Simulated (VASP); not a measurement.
Calculation: PBE GGA, VASP's PBE PAW potentials (set 64) (plane waves; VASP).

A VASP calculation is set up with these files.

File POSCAR:
```
Ge62Sb
23.1347910
  0.5000000009   0.0000000000   0.0000000000
  0.0000000000   0.5000000009   0.0000000000
  0.0000000000   0.0000000000   0.5000000009
Ge Sb
62 1
Cart
  0.2493130266   0.0006080665   0.0004580324
  0.3126811085   0.0636263173   0.0636866030
  0.3748393978   0.1252355454   0.0003868190
  0.4360912831   0.1874629899   0.0638963450
  0.3749237021   0.0001589010   0.1250431286
  0.4360522433   0.0638003841   0.1872844836
  0.0000362383   0.4999246322   0.4997489954
  0.0620699264   0.0624867532   0.0623712591
  0.1250300030   0.1242465425   0.0002916450
  0.1888071357   0.1873008501   0.0630806760
  0.2503010957   0.2497177724   0.0001026348
  0.3125346056   0.3112341809   0.0632052663
  0.3757131239   0.3747819546   0.0003262414
  0.4376426788   0.4376778151   0.0622725662
  0.1249426205   0.0004839275   0.1242407781
  0.1887663642   0.0630585000   0.1874187459
  0.2532191675   0.1286914743   0.1288008261
  0.3706677541   0.2465932611   0.1292047025
  0.4366747676   0.3111639005   0.1873531760
  0.2502595649   0.4999935185   0.2497280289
  0.3124885901   0.0632658241   0.3110234199
  0.3705308185   0.1291754621   0.2461731095
  0.4365722045   0.1872962052   0.3108663825
  0.3756440979   0.0005843786   0.3748133198
  0.4374828669   0.0625345002   0.4377227620
  0.4992684119   0.2506246135   0.0005760982
  0.0625017761   0.3124511719   0.0623199417
  0.1247434854   0.3752076981   0.4999794790
  0.1873848054   0.4375690799   0.0622839109
  0.4995462873   0.1252037452   0.1251690351
  0.0628082605   0.1871226377   0.1871016462
  0.1247528304   0.2497174789   0.1244310376
  0.1859299665   0.3140225468   0.1854535032
  0.2501168752   0.3753484817   0.1244519863
  0.3128787139   0.4371564350   0.1871071990
  0.4992981927   0.0006968674   0.2506066261
  0.0624755079   0.0624054068   0.3124335264
  0.1247550022   0.1245435352   0.2497398566
  0.1859949181   0.1856022555   0.3139313953
  0.3144244979   0.3139683543   0.3138363829
  0.3755354818   0.3753367474   0.2497710261
  0.4375910168   0.4375648052   0.3125103145
  0.1247018386   0.0000151440   0.3751270190
  0.1874551408   0.0623716616   0.4373582382
  0.2502165689   0.1245661999   0.3752038033
  0.3128641279   0.1871474528   0.4371884346
  0.3754246843   0.2496652692   0.3750939125
  0.4375646772   0.3124132636   0.4373433045
  0.4995377153   0.3747931638   0.1242236982
  0.0619261613   0.4379170057   0.1872486248
  0.4997970160   0.2496750478   0.2496243025
  0.0617249228   0.3122792997   0.3123171238
  0.1240506233   0.3757581101   0.2513859488
  0.1875661149   0.4380481582   0.3123352299
  0.4993807929   0.1243264780   0.3746657311
  0.0619026739   0.1872528009   0.4378232348
  0.1240971020   0.2514169414   0.3758292941
  0.1876012778   0.3123113965   0.4381480852
  0.2485177960   0.3757431450   0.3758129614
  0.3127388020   0.4379119068   0.4378380825
  0.4999271677   0.3752140080   0.3751918347
  0.0625803041   0.4373664626   0.4373457058
  0.2597966087   0.2402110946   0.2400625459
```

### INCAR
```
# general
SYSTEM     = Ge62Sb
PREC       = Normal
ENCUT      = 400
LREAL      = Auto
LASPH      = .True.
ISYM       = 0

# electronic loop
EDIFF      = 1E-6
NELM       = 100
NELMIN     = 4
ALGO       = Fast
LMAXMIX    = 4

# smearing
ISMEAR     = 0
SIGMA      = 0.05

# functional
GGA        = PE

# spin
ISPIN      = 2
MAGMOM     = 63*0.0476
NUPDOWN    = 3

# output
LWAVE      = .False.
LCHARG     = .False.
LORBIT     = 11

# other
LHYPERFINE = .True.
```

**KPOINTS**
```
kpoints
0
Gamma
1 1 1
```

POTCAR, in this order: Ge Sb (PBE.64 set). Program: vasp_gam. Read from the step before: WAVECAR.

The supercell is sampled at Γ alone, which is coarse: total energies, pressure and levels can be off, energies of defects by several tenths of an eV. NUPDOWN holds the cell moment at 3 μB, a high-spin state that need not be the ground state.

### Question
What does the run give for the energy per atom (σ→0)?

### Answer

```json
{
  "energy per atom (σ→0)": "-4341 meV/atom"
}
```

**OSZICAR**
```
       N       E                     dE             d eps       ncg     rms          rms(c)
DAV:   1    -0.273514890275E+03   -0.27351E+03   -0.29235E-05   824   0.113E-02    0.484E-03
RMM:   2    -0.273514888188E+03    0.20874E-05   -0.92992E-06   654   0.458E-03    0.202E-03
RMM:   3    -0.273514888201E+03   -0.13662E-07   -0.18675E-06   479   0.211E-03    0.143E-03
RMM:   4    -0.273514888194E+03    0.76252E-08   -0.45480E-07   330   0.948E-04
   1 F= -.27351489E+03 E0= -.27349620E+03  d E =-.373757E-01  mag=     3.0000
```

The cell is a supercell with a defect, built from Ge (diamond): Sb_Ge-vac_Ge.
